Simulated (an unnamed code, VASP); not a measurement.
# Cross-check of SnGe between VASP and the unnamed code

One calculation is typed for both programs; each brings its own data sets. How far apart do they land? The cell is taken from a series of runs on this material, whose earlier steps may have relaxed, scaled, displaced or heated it; both programs get it as it stands.

Method: plane waves, with VASP 6.6.1 beside it; HSE06, in the unnamed code.

### 1. The starting structure

The cell holds 2 atoms: 1 Sn and 1 Ge. Cell: a = 4.302 Å, b = 4.302 Å, c = 24.700 Å, α = 90.0°, β = 90.0°, γ = 120.0°. Vacuum lies along c.

Coordinates:

```xyz
2
Lattice="4.3016 0.0000 0.0000 -2.1508 3.7253 0.0000 0.0000 0.0000 24.7000" Properties=species:S:1:pos:R:3
Sn    0.0000    2.4835   11.9757
Ge    2.1508    1.2418   12.7243
```

### 2. VASP: single point, HSE06

With cell and atoms fixed, the geometry can't cause a difference; cores, projectors, grids and the points listed under the comparison can.

Lines of VASP's logs that name or quote its potential files are left out.

The run reads the wave functions of an earlier VASP run, which isn't shown here.

INCAR

```
SYSTEM = SnGe
PREC = Accurate
ENCUT = 410
EDIFF = 1E-06
NELM = 100
ISMEAR = 0
SIGMA = 0.01
LREAL = .FALSE.
ALGO = Normal
LHFCALC = .TRUE.
AEXX = 0.25
GGA = PE
HFSCREEN = 0.208
LASPH = .TRUE.
NBANDS = 20
PRECFOCK = Fast
LORBIT = 11
LWAVE = .FALSE.
LCHARG = .FALSE.
NCORE = 8
ISIF = 2
LDIPOL = .TRUE.
IDIPOL = 3
DIPOL = 0.5 0.5 0.5
LVHAR = .TRUE.
```

POSCAR

```
SnGe
1.0
    4.3015682182      0.0000000000      0.0000000000
   -2.1507841091      3.7252673530      0.0000000000
    0.0000000000      0.0000000000     24.7000000000
Sn Ge
1 1
Direct
    0.3333333333      0.6666666667      0.4848474510
    0.6666666667      0.3333333333      0.5151525490
```

KPOINTS

```
Automatic mesh
0
Gamma
3 3 1
0 0 0
```

PAW data sets: Sn_d and Ge_d (PBE family, release 64).

Started as:

```
$ mpirun -np 8 vasp_std
```

Numbers of over 12 decimals in the logs are rounded to 6 here.

Log:

```text
[banner, memory and clock lines left out]
running    8 mpi-ranks, on    1 nodes
 distrk:  each k-point on    8 cores,    1 groups
 distr:  one band on    8 cores,    1 groups

 POSCAR found type information on POSCAR SnGe
 POSCAR found :  2 types and       2 ions
|                                                                             |
|           W    W    AA    RRRRR   N    N  II  N    N   GGGG   !!!           |
|           W    W   A  A   R    R  NN   N  II  NN   N  G    G  !!!           |
|           W    W  A    A  R    R  N N  N  II  N N  N  G       !!!           |
|           W WW W  AAAAAA  RRRRR   N  N N  II  N  N N  G  GGG   !            |
|           WW  WW  A    A  R   R   N   NN  II  N   NN  G    G                |
|           W    W  A    A  R    R  N    N  II  N    N   GGGG   !!!           |
|                                                                             |
|     For optimal performance we recommend to set                             |
|       NCORE = 2 up to number-of-cores-per-socket                            |
|     NCORE specifies how many cores store one orbital (NPAR=cpu/NCORE).      |
|     This setting can greatly improve the performance of VASP for DFT.       |
|     The default, NCORE=1 might be grossly inefficient on modern             |
|     multi-core architectures or massively parallel machines. Do your        |
|     Unfortunately you need to use the default for GW and RPA                |
|     calculations (for HF NCORE is supported but not extensively tested      |
|     yet).                                                                   |
|                                                                             |

 LDA part: xc-table for (Slater+PW92), standard interpolation
 found WAVECAR, reading the header
 POSCAR, INCAR and KPOINTS ok, starting setup
 FFT: planning ... GRIDC
 FFT: planning ... GRID_SOFT
 FFT: planning ... GRID
 reading WAVECAR
 the WAVECAR file was read successfully
 initial charge from wavefunction
 entering main loop
       N       E                     dE             d eps       ncg     rms          rms(c)
DAV:   1    -0.824780404931E+01   -0.82478E+01   -0.81413E-01   164   0.139E+01    0.923E-01
DAV:   2    -0.825028858528E+01   -0.24845E-02   -0.39735E-02   136   0.266E+00    0.655E-01
DAV:   3    -0.824904690724E+01    0.12417E-02   -0.47680E-03   160   0.946E-01    0.428E-01
DAV:   4    -0.824877576521E+01    0.27114E-03   -0.57059E-04   156   0.325E-01    0.263E-01
DAV:   5    -0.824867699501E+01    0.98770E-04   -0.10643E-04   168   0.103E-01    0.160E-01
DAV:   6    -0.824863736152E+01    0.39633E-04   -0.29288E-05   148   0.461E-02    0.965E-02
DAV:   7    -0.824862211497E+01    0.15247E-04   -0.87705E-06   136   0.243E-02    0.581E-02
DAV:   8    -0.824861684201E+01    0.52730E-05   -0.34881E-06   124   0.135E-02    0.349E-02
DAV:   9    -0.824861625353E+01    0.58849E-06   -0.15303E-06   112   0.954E-03
   1 F= -.82486163E+01 E0= -.82486163E+01  d E =-.463023E-25
```

OUTCAR, selected parts (step 2):

```text
ion  position               nearest neighbor table
   1  0.333  0.667  0.485-   2 2.59   2 2.59   2 2.59
   2  0.667  0.333  0.515-   1 2.59   1 2.59   1 2.59

  LATTYP: Found a hexagonal cell.
 ALAT       =     4.3015682182
 C/A-ratio  =     5.7420918946

 Subroutine GETGRP returns: Found  6 space group operations
 (whereof  6 operations were pure point group operations)

The static configuration has the point symmetry C_3v.

 Found      3 irreducible k-points:

   k-points           NKPTS =      3   k-points in BZ     NKDIM =      9   number of bands    NBANDS=     20

   dimension x,y,z NGX =    28 NGY =   28 NGZ =  168
   dimension x,y,z NGXF=    56 NGYF=   56 NGZF=  336

   ENCUT  =  410.0 eV  30.13 Ry    5.49 a.u.   7.10  7.10 40.78*2*pi/ulx,y,z

   NELECT =      28.0000    total number of electrons

 k-points in reciprocal lattice and weights: Automatic mesh
   0.00000000  0.00000000  0.00000000       0.111
   0.33333333  0.00000000  0.00000000       0.667
   0.33333333  0.33333333  0.00000000       0.222

  exchange ACFDT corr.  =         0.00000000  see jH, gK, PRB 81, 115126

 dipolmoment           0.000000      0.000000      0.050683 electrons x Angstroem

 average (electrostatic) potential at core
       1-103.8764       2 -74.6147

 E-fermi :  -3.0617

 k-point     1 :       0.0000    0.0000    0.0000
  band No.  band energies     occupation
    ...
     10     -26.6135      2.00000
     11     -14.6398      2.00000
     12      -6.7130      2.00000
     13      -3.6348      2.00000
     14      -3.6347      2.00000
     15      -2.0950      0.00000
     16      -0.5520      0.00000
     17       1.1320      0.00000
     18       1.1320      0.00000
     19       1.1642      0.00000
    ...

 k-point     2 :       0.3333    0.0000    0.0000
  band No.  band energies     occupation
    ...
     10     -26.5959      2.00000
     11     -13.4699      2.00000
     12      -9.1535      2.00000
     13      -4.8866      2.00000
     14      -4.8611      2.00000
     15      -1.4199      0.00000
     16      -0.6500      0.00000
     17       1.5337      0.00000
     18       2.4047      0.00000
     19       2.6560      0.00000
    ...

 k-point     3 :       0.3333    0.3333    0.0000
  band No.  band energies     occupation
    ...
     10     -26.5878      2.00000
     11     -11.9507      2.00000
     12     -11.0499      2.00000
     13      -6.8101      2.00000
     14      -3.1336      2.00000
     15      -2.7785      0.00000
     16       1.3498      0.00000
     17       3.0394      0.00000
     18       3.2710      0.00000
     19       3.6658      0.00000
    ...

  Total        0.4958671      0.4958671     -0.0418449      0.0000000      0.0000000      0.0000000
  in kB        2.0072187      2.0072187     -0.1693839      0.0000000      0.0000000      0.0000000
  external PRESSURE =       1.2816845 kB  Pullay stress =       0.0000000 kB

  energy-cutoff  :      410.00
  volume of cell :      395.80
      direct lattice vectors                 reciprocal lattice vectors
     4.301568218  0.000000000  0.000000000     0.232473356  0.134218555  0.000000000
    -2.150784109  3.725267353  0.000000000     0.000000000  0.268437109  0.000000000
     0.000000000  0.000000000 24.700000000     0.000000000  0.000000000  0.040485830

 POSITION                                       TOTAL-FORCE (eV/Angst)
 -----------------------------------------------------------------------------------
     -0.00000      2.48351     11.97573        -0.000000      0.000000     -0.018870
      2.15078      1.24176     12.72427         0.000000     -0.000000      0.018870
 -----------------------------------------------------------------------------------
    total drift:                               -0.000013      0.000013     -0.001107

  FREE ENERGIE OF THE ION-ELECTRON SYSTEM (eV)
  ---------------------------------------------------
  free  energy   TOTEN  =        -8.2486162535 eV

  energy  without entropy=       -8.2486162535  energy(sigma->0) =       -8.24861625

 vacuum level on the upper side and lower side of the slab         1.631         1.058

 total charge
# of ion       s       p       d       tot
------------------------------------------
    1        1.192   1.176   9.984  12.352
    2        1.166   1.190   9.992  12.348
--------------------------------------------------
tot          2.358   2.366  19.976  24.699
```

### 3. The unnamed code: single point, HSE06

The unnamed code runs on its PAW soft_1 files.

The same cell, functional and mesh now go to the unnamed code, which takes its cutoff from its data sets.

input.yaml

```yaml
crystal:
  lattice:
    - [4.3015682182, 0.0, 0.0]
    - [-2.1507841091, 3.725267353, 0.0]
    - [0.0, 0.0, 24.7]
  atoms:
    - { symbol: Sn, position: [0.3333333333, 0.6666666667, 0.484847451] }
    - { symbol: Ge, position: [0.6666666667, 0.3333333333, 0.515152549] }
  periodic: [true, true, false]
kpoints:
  mp_grid: { grid: [3, 3, 1] }
  band_path:
    path: [[0.0, 0.0, 0.0], [0.5, 0.0, 0.0], [0.3333333333, 0.3333333333, 0.0]]
    npoints: 1
hamiltonian:
  xc: hse06
  pseudopotentials: { kind: paw, paw: { folder: soft_1 } }
scf:
  occupations: { method: fixed }
  n_extra_bands: 4
  convergence: { dr2_threshold: 1.0e-10 }
output:
  eigenvalues: true
```

Started as:

```
$ dft run input.yaml --threads 8 --pin off --max-ram 17510MiB --backend cpu --events-out ev --progress --plain --runs-dir out
```

Log:

```text
scf.n_extra_bands = 4 over 14 filled bands (N_el = 28.0): the run solves 18 bands
Engine: dft, aarch64-unknown-linux-gnu
Pseudopotentials: kind: paw
Pseudopotential: Sn, paw, valence charge 14, recommended cutoff 420 eV (normal), soft_1/Sn.paw
Pseudopotential: Ge, paw, valence charge 14, recommended cutoff 420 eV (normal), soft_1/Ge.paw
Functional definition: HSE06
  parameter a = 0.25
  parameter omega = 0.11/bohr
  exchange = pbe_x - a*pbe_x_sr(omega) + a*exact_x_sr(omega)
  correlation = pbe_c
davidson cushion auto → on  (no smearing: the cushion is to keep the highest requested band from converging to the state above it; pin scf.eigensolver.cushion to override)
Crystal: 2 atoms, lattice volume = 395.805 Å³
Basis set: ecut = 420 eV, 7673 PW (Γ)
Bands: 18, of which v1, the nominal top of the filled ones, is band 14 counted from 1 (13 counted from 0)
Symmetry: 6 space group operations
Space group: P3m1 (ITA 156), of the structure as read, at distance tolerance 7.3e-5 Å
k-points: 3 of 9 (time reversal used)
Non-local potential: Sn, projectors of the file, l = 0: 2, l = 1: 2, l = 2: 2, l = 3: 1
Non-local potential: Ge, projectors of the file, l = 0: 2, l = 1: 2, l = 2: 3, l = 3: 1
PAW form: soft (Blöchl's): semilocal exchange-correlation on the pseudo side does not see the compensation charge
PAW frozen core: Sn, regenerated for the run's functional, and the local potential with it (the file was generated under x = pbe(κ = 0.804, μ = 0.219515), c = pbe(β = 0.066725))
PAW frozen core: Ge, regenerated for the run's functional, and the local potential with it (the file was generated under x = pbe(κ = 0.804, μ = 0.219515), c = pbe(β = 0.066725))
PAW one-centre angular grid: Sn, 590 points (default); XC on 64 Gauss nodes
PAW one-centre angular grid: Ge, 590 points (default); XC on 64 Gauss nodes
Initial density: superposition of atomic densities (neutral atoms: chi_scale 0, normalization atom)
Initial wavefunctions: pseudopotential atomic-orbital guess
Functional: x = pbe(κ = 0.804, μ = 0.219515), c = pbe(β = 0.066725), warm-up for x = pbe(κ = 0.804, μ = 0.219515) + 0.25 (exact − pbe) at short range (hse, ω = 0.207870 Å⁻¹), c = pbe(β = 0.066725); HSE06 as pw.x's `hse` composes it (authors' and Libxc's form: `xc: wpbeh`)
iter 1 solved again at ethr=3.75e-3 eV; its pass at ethr=1.00e-1 eV (dr2=1.05e0 eV) is discarded
SCF iter   1: F=—  HF=-10318.060357 eV  |F-HF|=—  |Δ(HF+E_count)|=         —  Δρ=1.20e-2  dr2=1.09e0  ethr=3.75e-3  ⟨swp⟩=4.7  Hψ=305  notcnv=0
preconditioner: auto → none  [insulator: Δε(μ)=0.385 eV  Ē_g=8.086 eV  n_scr=30 (ndim 8)  ℏωp=5.3 eV  f_vac=0.777]
SCF iter   2: F=—  HF=-10318.070407 eV  |F-HF|=—  |Δ(HF+E_count)|=   1.00e-2  Δρ=1.06e-2  dr2=2.15e0  ethr=3.75e-3  ⟨swp⟩=4.7  Hψ=152  notcnv=0  defer=5
SCF iter   3: F=—  HF=-10317.891800 eV  |F-HF|=—  |Δ(HF+E_count)|=   1.79e-1  Δρ=6.17e-3  dr2=5.48e-1  ethr=3.75e-3  ⟨swp⟩=4.7  Hψ=146  notcnv=0  defer=2
SCF iter   4: F=—  HF=-10317.820430 eV  |F-HF|=—  |Δ(HF+E_count)|=   7.14e-2  Δρ=3.33e-3  dr2=1.28e-1  ethr=1.96e-3  ⟨swp⟩=2.7  Hψ=122  notcnv=0  defer=2
SCF iter   5: F=—  HF=-10317.803236 eV  |F-HF|=—  |Δ(HF+E_count)|=   1.72e-2  Δρ=1.36e-3  dr2=1.80e-2  ethr=4.58e-4  ⟨swp⟩=4.0  Hψ=136  notcnv=0  defer=4
iter 6 solved again at ethr=2.81e-6 eV; its pass at ethr=6.42e-5 eV (dr2=7.87e-4 eV) is discarded
SCF iter   6: F=—  HF=-10317.801376 eV  |F-HF|=—  |Δ(HF+E_count)|=   1.86e-3  Δρ=3.33e-4  dr2=7.21e-4  ethr=2.81e-6  ⟨swp⟩=4.7  Hψ=302  notcnv=0  defer=3
SCF iter   7: F=—  HF=-10317.801119 eV  |F-HF|=—  |Δ(HF+E_count)|=   2.57e-4  Δρ=1.22e-4  dr2=3.40e-5  ethr=2.57e-6  ⟨swp⟩=4.3  Hψ=157  notcnv=0  defer=1
SCF iter   8: F=—  HF=-10317.801122 eV  |F-HF|=—  |Δ(HF+E_count)|=   2.58e-6  Δρ=3.42e-5  dr2=6.25e-6  ethr=1.22e-7  ⟨swp⟩=4.3  Hψ=173  notcnv=0  defer=2
[...]
SCF 1 stopped early in 10 iterations: F = -10317.801121 eV  dr2 = 3.05e-8
  greatest PAW one-centre occupation: 0.998 electrons in one spin orbital (limit 2), on the Ge atom at site 1 (counted from 0), in its partial waves of l = 2
Initial density: handed on by an earlier stage of this run
Initial wavefunctions: those handed on with the density
Functional: x = pbe(κ = 0.804, μ = 0.219515) + 0.25 (exact − pbe) at short range (hse, ω = 0.207870 Å⁻¹), c = pbe(β = 0.066725); HSE06 as pw.x's `hse` composes it (authors' and Libxc's form: `xc: wpbeh`)
Exchange kernel: α = 0.2500, screened, ω = 0.2079 Å⁻¹, Wigner–Seitz truncation, v(0) = 1005.7220 eV·Å³, q-mesh 3×3×1, nearest image of the exchange supercell L = 12.90 Å, pair-density grid 20×20×108, without the augmentation charges, whose exchange is taken in its separable form by FFT convolution over the k-point mesh (sized by the pseudopotential files, 25×25×180 at the most)
Frozen-core exchange: fock
[...]
preconditioner: auto → none  [insulator: Δε(μ)=0.360 eV  Ē_g=8.568 eV  n_scr=30 (ndim 8)  ℏωp=5.3 eV  f_vac=0.792]
[...]
SCF iter   6: F=-10322.683898 eV  HF=-10322.683902 eV  |F-HF|=4.00e-6  |Δ(HF+E_count)|=   1.32e-4  Δρ=3.76e-5  dr2=6.30e-6  ethr=1.09e-9  ⟨swp⟩=7.3  Hψ=270  notcnv=0  defer=5
SCF 2 stopped early in 6 iterations: F = -10322.683898 eV  dr2 = 6.30e-6
hybrid outer 1: dexx = +9.293e-3 eV, tail = 6.33e-5 eV
Exchange kernel: α = 0.2500, screened, ω = 0.2079 Å⁻¹, Wigner–Seitz truncation, v(0) = 1005.7220 eV·Å³, q-mesh 3×3×1, nearest image of the exchange supercell L = 12.90 Å, pair-density grid 20×20×108, without the augmentation charges, whose exchange is taken in its separable form by FFT convolution over the k-point mesh (sized by the pseudopotential files, 25×25×180 at the most)
Frozen-core exchange: fock
SCF iter   1: F=—  HF=-10322.683913 eV  |F-HF|=—  |Δ(HF+E_count)|=         —  Δρ=2.10e-5  dr2=1.01e-6  ethr=1.13e-6  ⟨swp⟩=4.7  Hψ=131  notcnv=0
preconditioner: auto → none  [insulator: Δε(μ)=0.351 eV  Ē_g=8.580 eV  n_scr=30 (ndim 8)  ℏωp=5.3 eV  f_vac=0.792]
SCF iter   2: F=—  HF=-10322.683914 eV  |F-HF|=—  |Δ(HF+E_count)|=   1.49e-6  Δρ=9.74e-6  dr2=3.74e-7  ethr=3.27e-9  ⟨swp⟩=5.7  Hψ=217  notcnv=0  defer=2
SCF iter   3: F=—  HF=-10322.683914 eV  |F-HF|=—  |Δ(HF+E_count)|=   7.80e-8  Δρ=4.53e-6  dr2=1.01e-7  ethr=1.18e-9  ⟨swp⟩=4.3  Hψ=143  notcnv=0
iter 4 solved again at ethr=1.74e-11 eV; its pass at ethr=3.29e-10 eV (dr2=4.87e-9 eV) is discarded
SCF iter   4: F=—  HF=-10322.683914 eV  |F-HF|=—  |Δ(HF+E_count)|=   7.77e-8  Δρ=9.98e-7  dr2=6.59e-9  ethr=1.74e-11  ⟨swp⟩=4.0  Hψ=310  notcnv=0
SCF iter   5: F=—  HF=-10322.683914 eV  |F-HF|=—  |Δ(HF+E_count)|=   2.47e-9  Δρ=1.56e-7  dr2=1.00e-9  ethr=1.74e-11  ⟨swp⟩=4.0  Hψ=193  notcnv=0
SCF iter   6: F=—  HF=-10322.683914 eV  |F-HF|=—  |Δ(HF+E_count)|=   3.99e-9  Δρ=3.21e-7  dr2=2.41e-9  ethr=1.00e-12  ⟨swp⟩=8.7  Hψ=221  notcnv=0
SCF iter   7: F=—  HF=-10322.683914 eV  |F-HF|=—  |Δ(HF+E_count)|=  4.64e-10  Δρ=1.14e-7  dr2=3.24e-10  ethr=1.00e-12  ⟨swp⟩=5.7  Hψ=187  notcnv=0
SCF iter   8: F=-10322.683914 eV  HF=-10322.683914 eV  |F-HF|=4.91e-11  |Δ(HF+E_count)|=  2.55e-11  Δρ=3.41e-8  dr2=2.61e-11  ethr=1.00e-12  ⟨swp⟩=3.3  Hψ=134  notcnv=0
SCF 3 converged in 8 iterations: F = -10322.683914 eV  dr2 = 2.61e-11
hybrid outer 2: dexx = +7.589e-7 eV, tail = 1.78e-8 eV, Δε = 3.09e-3 eV (about 8.19e-5 eV left of the loop's levels)
the search or the solves at the SCF's close seem to have found levels that the self-consistency loop had missed (the run counts 1). By its estimate they hold under 1e-12 electrons; where the run keeps them, the occupations were computed again with them
NSCF: frozen V_eff on 3 k-points
hybrid SCF converged: 2 outer / 14 inner (+10 warm-up), last move |dexx| = 7.59e-7 eV, tail = 1.78e-8 eV
Stability not checked: this state was not tested for a lower state beside it, because the functional holds exact exchange (a hybrid, or Hartree-Fock), whose exchange loop this test does not read (fock_operator; see scf.lower_state_search)
Free energy (F): -10322.683914 eV
Frozen-core exchange: fock
Harris-Foulkes:  -10322.683914 eV  (|F-HF|=4.91e-11)
Internal energy: -10322.683914 eV  (E = F + TS)
E sigma→0 (E₀):  -10322.683914 eV
Fermi energy:    -4.499385 eV
--- Per-component energies (eV) ---
  E_band       = -674.302366
  E_kinetic    = 258.258261
  E_local      = -27587.032748  (includes V_loc(G=0)·N_el)
  E_nonlocal   = 357.631530
  E_hartree    = 13559.313313
  E_xc         = -157.367694
  E_vxc        = -115.068332  (∫ρ·V_xc dr)
  E_exx        = -90.422884  (= α·E_x^exact, valence–valence)
  E_paw        = -6333.900655  (= ΣΔE_a)
  E_vpaw       = -525.872247  (= ΣTr[D̂ρ^β])
  E_aug_tail   = 0.000319  (compensation charges beyond the density's cutoff)
  E_ewald      = 9670.943134
  E_core_change = -0.106491  (= ΣΔE_core)
  E_smearing   = -0.000000  (= −TS)
  E_closure    = -0.000000  (closes the sum)
  Σ components = -10322.683914   (vs F -10322.683914, Δ=3.64e-12)
--- Band table (eV) ---
  k-point 0: bands = [... 10 lower, -16.0019, -8.0881, -4.9945, -4.9945, -3.4541, -1.9224, -0.2387, -0.2375]
  k-point 1: bands = [... 10 lower, -14.8315, -10.5193, -6.2487, -6.2268, -2.7893, -2.0127, 0.1470, 0.9968]
  k-point 2: bands = [... 10 lower, -13.3108, -12.4171, -8.1731, -4.4994, -4.1478, -0.0158, 1.6700, 1.9005]
  the weakly bound empty levels are not read free of the cell's end (exact_exchange)
```

Elapsed: 14 s, on 8 threads of Arm Neoverse V2, shared host; peak memory 0.98 GiB.

### 4. Comparison

Known differences besides the potentials themselves: exact exchange at q = 0 is treated differently, which shows on coarse meshes; VASP keeps PBE cores, the unnamed code makes them for the functional; fixed occupations in the unnamed code, narrow Gaussian smearing in VASP; the unnamed code cuts the interaction across the vacuum, VASP repeats the sheet with a dipole correction (LDIPOL); the cutoff is 420 eV in the unnamed code and 410 eV in VASP; VASP takes a coarser grid for exact exchange (PRECFOCK = Fast). Total energies have different zeros and are not compared.

Both answers:

```csv
quantity,unnamed code,VASP,difference
gap on the k mesh (eV),0.352,0.355,-0.004
```

A gap on the mesh is an upper bound, since the band edges may lie between its points. Where the cell holds vacuum, a pressure given here is an average over it and none of the material.

### 5. Summary of results

| Item | Value |
| --- | --- |
| difference in gap on the k mesh (single point, HSE06) | -0.0035 eV |

**Reading.** The difference in gap on the k mesh is -0.0035 eV (single point, HSE06), within the 0.08 eV picked in this series as the mark of a large difference. How closely two codes agree says nothing of how well the functional describes the real material.

[Lines on the potential files, build, host, timing and source positions are cut from VASP's logs without a mark.]

[Logs are printed without paths, hosts, clocks, repeated set-up lines and the standing remarks that a program may print on its own settings, such as how far it seeks lower states.]

[Hosts, paths, dates, database ids (printed as entryN), source tags and the programs' standing remarks are cut or masked in the printed files.]

[VASP runs that did not converge can be left out without a line of their own.]
